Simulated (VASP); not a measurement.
Input:

```
MnAs
1.0
    1.90724    -3.14069     0.00000
    1.90724     3.14069     0.00000
    0.00000     0.00000     5.75739
Mn As
2 2
Direct
  0.00000   0.00000   0.50000
  0.00000   0.00000   0.00000
  0.33333   0.66667   0.25000
  0.69326   0.35993   0.75000
```
Starting moments (μB, in the order of the record's atoms Mn Mn As As): 3.6 3.6 0.0 0.0.

These are PBE GGA, VASP's PBE PAW potentials (set 64) (plane waves; VASP) values and carry that method's errors. Numerical set-up: 400 eV cut-off, 9×9×5 Γ-centred mesh, Fermi-Dirac smearing of 0.20 eV, potentials Mn_pv As.

The moments were started parallel, and other spin orders were not tried in this run.

Problem. Give the force on each atom (eV/Å).

Solution. 
| atom | Fx | Fy | Fz |
|---|---|---|---|
| Mn1 | 0.243 | 0.029 | -0.035 |
| Mn2 | 0.243 | 0.029 | 0.035 |
| As3 | 0.052 | -0.204 | 0.000 |
| As4 | -0.537 | 0.146 | 0.000 |

Problem. Give the stress tensor in GPa (positive for a compressed cell).

Solution. 
```
-6.50   0.78   0.00
 0.78  -2.22   0.00
 0.00   0.00  -6.48
```
The pressure is its mean diagonal, -5.07 GPa.

The compound is MnAs in the NiAs type structure. The cell was not relaxed at this level, atoms are displaced from their ideal sites. The run is one of a series of settings (ISMEAR = -1, SIGMA = 0.2 against the base run), some of them coarse on purpose.
